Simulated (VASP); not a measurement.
All values below come from PBE GGA, VASP's PBE PAW potentials (set 64) (plane waves; VASP).

Input for VASP

**KPOINTS**
```
Automatic
0
Gamma
1 3 3
0.5 0.5 0.5
```

INCAR:
```
ALGO = Normal
EDIFF = 1E-6
ENCUT = 300
GGA = PE
ISIF = 2
ISMEAR = 0
LASPH = T
LCHARG = F
LMAXMIX = 4
LREAL = F
LWAVE = F
NELM = 100
PREC = Accurate
SIGMA = 0.01
SYSTEM = SnSe
```

POSCAR:
```
SnSe
1
   11.3798470000     0.0000000000     0.0000000000
    0.0000000000     4.0255690000     0.0000000000
    0.0000000000     0.0000000000     4.5862080000
Sn Se
4 4
Direct
  0.6187900000   0.7500000000   0.3765500000
  0.3812100000   0.2500000000   0.6234500000
  0.8812100000   0.2500000000   0.8765500000
  0.1187900000   0.7500000000   0.1234500000
  0.1485500000   0.2500000000   0.5091800000
  0.8514500000   0.7500000000   0.4908200000
  0.3514500000   0.7500000000   0.0091800000
  0.6485500000   0.2500000000   0.9908200000
```

POTCAR, in this order: Sn_d Se (PBE.64 set). Program: vasp_std.

What VASP printed:

OSZICAR:
```
       N       E                     dE             d eps       ncg     rms          rms(c)
DAV:   1     0.711012759132E+03    0.71101E+03   -0.28111E+04   400   0.156E+03
DAV:   2     0.773690263416E+02   -0.63364E+03   -0.61644E+03   408   0.457E+02
DAV:   3    -0.277832403580E+02   -0.10515E+03   -0.10127E+03   456   0.171E+02
DAV:   4    -0.333722936478E+02   -0.55891E+01   -0.55334E+01   448   0.418E+01
DAV:   5    -0.335533934505E+02   -0.18110E+00   -0.18080E+00   456   0.736E+00    0.710E+00
DAV:   6    -0.329523683885E+02    0.60103E+00   -0.11033E+00   544   0.513E+00    0.452E+00
DAV:   7    -0.329348276605E+02    0.17541E-01   -0.54854E-01   488   0.265E+00    0.142E+00
DAV:   8    -0.329297292302E+02    0.50984E-02   -0.59420E-02   520   0.158E+00    0.329E-01
DAV:   9    -0.329304177239E+02   -0.68849E-03   -0.67148E-03   448   0.527E-01    0.982E-02
DAV:  10    -0.329305403077E+02   -0.12258E-03   -0.64289E-04   472   0.113E-01    0.518E-02
DAV:  11    -0.329305960047E+02   -0.55697E-04   -0.18679E-04   488   0.825E-02    0.184E-02
DAV:  12    -0.329305860599E+02    0.99448E-05   -0.38549E-05   504   0.350E-02    0.625E-03
DAV:  13    -0.329305870973E+02   -0.10374E-05   -0.51493E-06   328   0.932E-03    0.191E-03
DAV:  14    -0.329305871483E+02   -0.51003E-07   -0.34381E-07   264   0.455E-03
   1 F= -.32930587E+02 E0= -.32930587E+02  d E =-.188788E-36
```

File OUTCAR:
```
------------------------ aborting loop because EDIFF is reached ----------------------------------------
  FORCE on cell =-STRESS in cart. coord.  units (eV):
  Direction    XX          YY          ZZ          XY          YZ          ZX
  --------------------------------------------------------------------------------------
  Total        6.3233477      5.6341076      6.9700506      0.0000000      0.0000000      0.0000000
  in kB       48.2214424     42.9653417     53.1531573      0.0000000      0.0000000      0.0000000
  external PRESSURE =      48.1133138 kB  Pullay stress =       0.0000000 kB
  volume of cell :      210.10
      direct lattice vectors                 reciprocal lattice vectors
    11.379847000  0.000000000  0.000000000     0.087874644  0.000000000  0.000000000
     0.000000000  4.025569000  0.000000000     0.000000000  0.248412088  0.000000000
     0.000000000  0.000000000  4.586208000     0.000000000  0.000000000  0.218045060
 POSITION                                       TOTAL-FORCE (eV/Angst)
 -----------------------------------------------------------------------------------
      7.04174      3.01918      1.72694        -0.701791     -0.000000      0.558502
      4.33811      1.00639      2.85927         0.701791      0.000000     -0.558502
     10.02803      1.00639      4.02004         0.701791      0.000000      0.558502
      1.35181      3.01918      0.56617        -0.701791     -0.000000     -0.558502
      1.69048      1.00639      2.33521        -0.539420      0.000000      0.682492
      9.68937      3.01918      2.25100         0.539420      0.000000     -0.682492
      3.99945      3.01918      0.04210         0.539420      0.000000      0.682492
      7.38040      1.00639      4.54411        -0.539420     -0.000000     -0.682492
 -----------------------------------------------------------------------------------
    total drift:                                0.000000      0.000000     -0.000000
  FREE ENERGIE OF THE ION-ELECTRON SYSTEM (eV)
  ---------------------------------------------------
  free  energy   TOTEN  =       -32.9305871483 eV

  energy  without entropy=      -32.9305871483  energy(sigma->0) =      -32.93058715
```
(Selected blocks of OUTCAR.)

File OUTCAR:
```
 val. band max:        5.1812538000   @ k =   0.5000   0.1667   0.1667

 cond. band min:       7.4469922500   @ k =   0.5000   0.5000   0.1667


 Fermi energy:         5.2702846226

 k-point     1 :       0.5000    0.1667    0.1667
  band No.  band energies     occupation
      1     -15.6409      2.00000
      2     -15.6409      2.00000
      3     -15.6261      2.00000
      4     -15.6261      2.00000
      5     -15.6188      2.00000
      6     -15.6188      2.00000
      7     -15.6146      2.00000
      8     -15.6146      2.00000
      9     -15.5955      2.00000
     10     -15.5955      2.00000
     11     -15.5919      2.00000
     12     -15.5919      2.00000
     13     -15.5805      2.00000
     14     -15.5805      2.00000
     15     -15.5578      2.00000
     16     -15.5578      2.00000
     17     -15.5483      2.00000
     18     -15.5483      2.00000
     19     -15.5408      2.00000
     20     -15.5408      2.00000
     21      -8.0916      2.00000
     22      -8.0916      2.00000
     23      -7.0414      2.00000
     24      -7.0414      2.00000
     25      -1.7785      2.00000
     26      -1.7785      2.00000
     27      -0.2688      2.00000
     28      -0.2688      2.00000
     29       1.4549      2.00000
     30       1.4549      2.00000
     31       2.0625      2.00000
     32       2.0625      2.00000
     33       2.9475      2.00000
     34       2.9475      2.00000
     35       3.5684      2.00000
     36       3.5684      2.00000
     37       4.4356      2.00000
     38       4.4356      2.00000
     39       5.1813      2.00000
     40       5.1813      2.00000
     41       7.4482      0.00000
     42       7.4482      0.00000
     43       8.3140      0.00000
     44       8.3140      0.00000
     45       8.8478      0.00000
     46       8.8478      0.00000
     47       9.2940      0.00000
     48       9.2940      0.00000

 k-point     2 :       0.5000    0.5000    0.1667
  band No.  band energies     occupation
...
```

At this cut-off the stress carries a Pulay error, which pulls relaxed volumes low. Unless said otherwise, spin-orbit coupling is left out, though it shifts the bands of the heavy elements here.

The structure comes from a computed database's SnSe entry; how it stands against other phases isn't given here. The cell is a scaled one and was not relaxed at this level: the large forces and stress show that it is well away from equilibrium SnSe. The k-mesh is coarse (spacing up to 0.55 per Å, 2π included), and its shifted points miss the true band edges, so the gap between the printed band maximum and minimum is far too wide and isn't PBE's gap of SnSe. Energy, forces and stress may not be converged in it either. The run is one of a series of settings (AEXX removed, HFRCUT removed, ISYM removed, LHFCALC removed, PRECFOCK removed against the base run), some of them coarse on purpose.
